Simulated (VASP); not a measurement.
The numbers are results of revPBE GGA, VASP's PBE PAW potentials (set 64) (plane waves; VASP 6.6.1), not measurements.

The input files of a VASP run:

File KPOINTS:
```
k-points along high-symmetry lines
15
Line-mode
Reciprocal
  0.000000   0.000000   0.000000 ! GAMMA
 -0.500000  -0.500000   0.000000 ! X

 -0.500000  -0.500000   0.000000 ! X
 -0.375000  -0.375000   0.250000 ! U

 -0.375000  -0.000000   0.375000 ! K
  0.000000   0.000000   0.000000 ! GAMMA

  0.000000   0.000000   0.000000 ! GAMMA
 -0.000000  -0.000000   0.500000 ! L

 -0.000000  -0.000000   0.500000 ! L
 -0.500000  -0.250000   0.250000 ! W

 -0.500000  -0.250000   0.250000 ! W
 -0.500000  -0.500000   0.000000 ! X
```

### POSCAR
```
InAs
1
    0.0000000000     3.1189039521     3.1189039521
    3.1189039521     0.0000000000     3.1189039521
    3.1189039521     3.1189039521     0.0000000000
In As
1 1
Direct
  0.0000000000   0.0000000000   0.0000000000
  0.2500000000   0.2500000000   0.2500000000
```

INCAR:
```
ALGO  =  Normal
EDIFF  =  1E-7
ENCUT  =  520
GGA  =  RE
ICHARG  =  11
ISMEAR  =  0
LASPH  =  T
LCHARG  =  F
LMAXMIX  =  4
LORBIT  =  11
LREAL  =  F
LWAVE  =  F
NELM  =  100
PREC  =  Accurate
SIGMA  =  0.05
SYSTEM  =  InAs
```

POTCAR, in this order: In_d As (PBE.64 set). Program: vasp_std. Read from the step before: CHGCAR.

The resulting files:

OSZICAR:
```
       N       E                     dE             d eps       ncg     rms          rms(c)
DAV:   1     0.112922596611E+03    0.11292E+03   -0.84764E+03  2340   0.145E+03
DAV:   2     0.226108109213E+01   -0.11066E+03   -0.10771E+03  2440   0.318E+02
DAV:   3    -0.580291488449E+01   -0.80640E+01   -0.78936E+01  3040   0.897E+01
DAV:   4    -0.602494872716E+01   -0.22203E+00   -0.22130E+00  2736   0.172E+01
DAV:   5    -0.603439007242E+01   -0.94413E-02   -0.94404E-02  3426   0.297E+00
DAV:   6    -0.603458628952E+01   -0.19622E-03   -0.19621E-03  2987   0.387E-01
DAV:   7    -0.603459351868E+01   -0.72292E-05   -0.72291E-05  3467   0.725E-02
DAV:   8    -0.603459361095E+01   -0.92269E-07   -0.92248E-07  2861   0.824E-03
   1 F= -.60345936E+01 E0= -.60330137E+01  d E =-.315987E-02
```

**OUTCAR**
```
 val. band max:        3.6965799402   @ k =   0.0000   0.0000   0.0000

 cond. band min:       3.8975725881   @ k =   0.0000   0.0000   0.0357



 k-point     1 :       0.0000    0.0000    0.0000
  band No.  band energies     occupation
      1     -10.5543      2.00000
      2     -10.5543      2.00000
      3     -10.5543      2.00000
      4     -10.4641      2.00000
      5     -10.4641      2.00000
      6      -7.5727      2.00000
      7       3.1211      2.00000
      8       3.6966      1.47538
      9       3.6966      1.47538
     10       3.6966      1.47538
     11       7.5879      0.00000
     12       7.5879      0.00000
     13       7.5879      0.00000

 k-point     2 :      -0.0357   -0.0357    0.0000
  band No.  band energies     occupation
      1     -10.5562      2.00000
      2     -10.5536      2.00000
      3     -10.5536      2.00000
      4     -10.4644      2.00000
      5     -10.4639      2.00000
      6      -7.5578      2.00000
      7       2.8343      2.00000
      8       3.6532      1.93772
      9       3.6532      1.93772
     10       3.9843      0.00000
     11       7.5230      0.00000
     12       7.6495      0.00000
     13       7.6495      0.00000

 k-point     3 :      -0.0714   -0.0714    0.0000
  band No.  band energies     occupation
      1     -10.5617      2.00000
      2     -10.5516      2.00000
      3     -10.5516      2.00000
      4     -10.4651      2.00000
      5     -10.4633      2.00000
      6      -7.5131      2.00000
      7       2.3782      2.00000
      8       3.5317      2.00000
      9       3.5317      2.00000
     10       4.4407      0.00000
     11       7.3500      0.00000
     12       7.8254      0.00000
     13       7.8254      0.00000

 k-point     4 :      -0.1071   -0.1071    0.0000
  band No.  band energies     occupation
      1     -10.5704      2.00000
      2     -10.5482      2.00000
      3     -10.5482      2.00000
      4     -10.4663      2.00000
...
```

The density is held fixed in this step, so its total energy and stress have no physical meaning. Unless said otherwise, spin-orbit coupling is left out, though it shifts the bands of the heavy elements here.

The compound is InAs in the zinc blende structure. It was relaxed first, which changed the volume by +9 %. The band edges printed at the top of the OUTCAR don't give a true gap: the threefold level at Γ is only partly filled, so the gap is zero in this calculation, whereas real InAs is a semiconductor.
